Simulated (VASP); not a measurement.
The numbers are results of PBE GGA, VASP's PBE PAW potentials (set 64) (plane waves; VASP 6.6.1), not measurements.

Input for VASP

INCAR:
```
# general
SYSTEM  = Au
PREC    = Accurate
ENCUT   = 500
LREAL   = F
LASPH   = T

# electronic loop
EDIFF   = 1E-6
NELM    = 100
ALGO    = Normal
LMAXMIX = 6

# smearing
ISMEAR  = 1
SIGMA   = 0.1

# functional
GGA     = PE

# ions
IBRION  = 2
NSW     = 40
ISIF    = 3
EDIFFG  = -0.02
PSTRESS = 300

# output
LWAVE   = F
LCHARG  = F
```

**KPOINTS**
```
Automatic mesh
0
Gamma
16 16 16
0 0 0
```

### POSCAR
```
Au
1.0
  0.0000000000   1.9826803200   1.9826803200
  1.9826803200   0.0000000000   1.9826803200
  1.9826803200   1.9826803200   0.0000000000
Au
1
Direct
  0.0000000000   0.0000000000   0.0000000000
```

POTCAR, in this order: Au (PBE.64 set). Program: vasp_std.

Unless said otherwise, spin-orbit coupling is left out, though it shifts the bands of the heavy elements here.

**Question.** Estimate the energy per atom (σ→0) and band gap (on the k-mesh).

**Answer.** 
```yaml
energy per atom (σ→0): -292.5 kJ/mol of atoms
band gap (on the k-mesh): none (metal, semimetal or under 0.01 eV)
```

**OSZICAR**
```
...
DAV:   5    -0.329426469541E+01   -0.43535E-05   -0.43533E-05  2922   0.646E-02    0.125E+01
DAV:   6    -0.306081293968E+01    0.23345E+00   -0.64761E-01  2653   0.817E+00    0.764E+00
DAV:   7    -0.303430572401E+01    0.26507E-01   -0.11105E-01  2751   0.334E+00    0.285E+00
DAV:   8    -0.303146641751E+01    0.28393E-02   -0.47307E-03  2745   0.737E-01    0.258E-01
DAV:   9    -0.303145766297E+01    0.87545E-05   -0.11936E-05  2824   0.417E-02    0.119E-02
DAV:  10    -0.303146256533E+01   -0.49024E-05   -0.18551E-06  2891   0.160E-02    0.954E-04
DAV:  11    -0.303146258844E+01   -0.23111E-07   -0.34685E-08  1336   0.186E-03
   1 F= -.11270010E+00 E0= -.11262904E+00  d E =-.112700E+00
```

The compound is Au in the fcc structure. It was relaxed first under an external pressure of 30 GPa. F and E0 in the last line of OSZICAR include the PV term of this pressure, while the energy per atom leaves it out.
